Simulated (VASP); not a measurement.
Level of theory: PBE GGA, VASP's PBE PAW potentials (set 64) (plane waves; VASP).

VASP input:

**INCAR**
```
! general
SYSTEM   =  CuZn(110) slab
PREC     =  Normal
ENCUT    =  400
LREAL    =  .False.
LASPH    =  .True.

! electronic loop
EDIFF    =  1E-6
NELM     =  100
NELMIN   =  4
ALGO     =  Normal
LMAXMIX  =  4

! smearing
ISMEAR   =  1
SIGMA    =  0.1

! functional
GGA      =  PE

! output
LWAVE    =  .False.
LCHARG   =  .False.
LORBIT   =  11
LVHAR    =  .True.

! other
LDIPOL   =  .True.
IDIPOL   =  3
DIPOL    =  0.5 0.5 0.5
```

File POSCAR:
```
CuZn(110) slab
1
    2.9647908540     0.0000000000     0.0000000000
    0.0000000000     4.1928474262     0.0000000000
    0.0000000000     0.0000000000    25.5573262975
Zn Cu
5 5
Direct
  0.5000000000   0.0000000000   0.3307494534
  0.5000000000   0.5000000000   0.4191582799
  0.5000000000   1.0000000000   0.5000000000
  0.5000000000   0.5000000000   0.5808417201
  0.5000000000   1.0000000000   0.6692505466
  0.0000000000   0.5000000000   0.3384391335
  0.0000000000   1.0000000000   0.4169697116
  0.0000000000   0.5000000000   0.5000000000
  0.0000000000   0.0000000000   0.5830302884
  1.0000000000   0.5000000000   0.6615608665
```

File KPOINTS:
```
Automatic mesh
0
Gamma
9 7 1
0 0 0
```

POTCAR, in this order: Zn Cu (PBE.64 set). Program: vasp_std. Read from the step before: WAVECAR.

The run wrote:

OSZICAR:
```
       N       E                     dE             d eps       ncg     rms          rms(c)
DAV:   1    -0.233494048455E+02   -0.23349E+02   -0.20272E-04  3408   0.505E-01    0.415E-02
DAV:   2    -0.233494167720E+02   -0.11927E-04   -0.62889E-04  3462   0.965E-01    0.557E-02
DAV:   3    -0.233493469523E+02    0.69820E-04   -0.18885E-04  3032   0.508E-01    0.425E-03
DAV:   4    -0.233493477679E+02   -0.81561E-06   -0.12575E-05  3564   0.471E-02    0.201E-03
DAV:   5    -0.233493477088E+02    0.59117E-07   -0.10338E-06  1836   0.207E-02
   1 F= -.23349348E+02 E0= -.23348102E+02  d E =-.373596E-02
```

OUTCAR:
```
------------------------ aborting loop because EDIFF is reached ----------------------------------------
  FORCE on cell =-STRESS in cart. coord.  units (eV):
  Direction    XX          YY          ZZ          XY          YZ          ZX
  --------------------------------------------------------------------------------------
  Total       -3.5231327     -4.0027215     -0.6192694     -0.0000000      0.0000000      0.0000000
  in kB      -17.7672839    -20.1858674     -3.1229976     -0.0000000      0.0000000      0.0000000
  external PRESSURE =     -13.6920496 kB  Pullay stress =       0.0000000 kB
  volume of cell :      317.70
      direct lattice vectors                 reciprocal lattice vectors
     2.964790854  0.000000000  0.000000000     0.337291920  0.000000000  0.000000000
     0.000000000  4.192847426  0.000000000     0.000000000  0.238501404  0.000000000
     0.000000000  0.000000000 25.557326298     0.000000000  0.000000000  0.039127724
 POSITION                                       TOTAL-FORCE (eV/Angst)
 -----------------------------------------------------------------------------------
      1.48240      0.00000      8.45307         0.000000      0.000000     -0.004871
      1.48240      2.09642     10.71256         0.000000      0.000000     -0.020291
      1.48240      0.00000     12.77866         0.000000      0.000000     -0.000000
      1.48240      2.09642     14.84476         0.000000      0.000000      0.020291
      1.48240      0.00000     17.10425         0.000000      0.000000      0.004871
      0.00000      2.09642      8.64960         0.000000      0.000000      0.008382
      0.00000      0.00000     10.65663         0.000000      0.000000     -0.016796
      0.00000      2.09642     12.77866         0.000000      0.000000     -0.000000
      0.00000      0.00000     14.90070         0.000000      0.000000      0.016796
      0.00000      2.09642     16.90773         0.000000      0.000000     -0.008382
 -----------------------------------------------------------------------------------
    total drift:                                0.000000      0.000000      0.000000
  FREE ENERGIE OF THE ION-ELECTRON SYSTEM (eV)
  ---------------------------------------------------
  free  energy   TOTEN  =       -23.3493477088 eV

  energy  without entropy=      -23.3456117492  energy(sigma->0) =      -23.34810239

 total charge

# of ion       s       p       d       tot
------------------------------------------
    1        0.608   0.374   9.727  10.709
    2        0.588   0.501   9.735  10.824
    3        0.578   0.499   9.734  10.811
    4        0.588   0.501   9.735  10.824
    5        0.608   0.374   9.727  10.709
    6        0.427   0.293   9.179   9.899
    7        0.423   0.343   9.181   9.947
    8        0.425   0.372   9.181   9.978
    9        0.423   0.343   9.181   9.947
   10        0.427   0.293   9.179   9.899
--------------------------------------------------
tot          5.094   3.893  94.559 103.547
```
(Selected blocks of OUTCAR.)

**OUTCAR**
```
 val. band max:       -0.5360388621   @ k =   0.0000   0.2857   0.0000

 cond. band min:      -0.4906419246   @ k =   0.3333   0.0000   0.0000


 Fermi energy:        -0.5357877934

 k-point     1 :       0.0000    0.0000    0.0000
  band No.  band energies     occupation
      1     -10.3758      2.00000
      2      -9.4148      2.00000
      3      -8.4905      2.00000
      4      -8.2975      2.00000
      5      -8.2638      2.00000
      6      -8.2342      2.00000
      7      -8.1802      2.00000
      8      -8.1421      2.00000
      9      -8.1007      2.00000
     10      -7.9812      2.00000
     11      -7.8694      2.00000
     12      -7.8463      2.00000
     13      -7.8063      2.00000
     14      -7.7884      2.00000
     15      -7.7805      2.00000
     16      -7.7336      2.00000
     17      -7.6864      2.00000
     18      -7.6655      2.00000
     19      -7.6544      2.00000
     20      -7.6044      2.00000
     21      -7.5349      2.00000
     22      -7.4070      2.00000
     23      -7.4062      2.00000
     24      -7.4059      2.00000
     25      -7.3346      2.00000
     26      -7.3199      2.00000
     27      -7.3193      2.00000
     28      -7.2888      2.00000
     29      -6.0263      2.00000
     30      -5.1513      2.00000
     31      -4.0825      2.00000
     32      -4.0588      2.00000
     33      -4.0084      2.00000
     34      -3.9632      2.00000
     35      -3.8406      2.00000
     36      -3.7985      2.00000
     37      -3.6871      2.00000
     38      -3.6364      2.00000
     39      -3.4972      2.00000
     40      -3.4668      2.00000
     41      -3.4416      2.00000
     42      -3.3943      2.00000
     43      -3.3542      2.00000
     44      -3.2884      2.00000
     45      -3.2824      2.00000
     46      -3.2736      2.00000
     47      -3.2447      2.00000
     48      -3.0997      2.00000
     49      -3.0958      2.00000
     50      -2.9759      2.00000
     51      -2.9698      2.00000
...
```

The cell is a thin slab with vacuum, built from CuZn (CsCl type): (110) face.
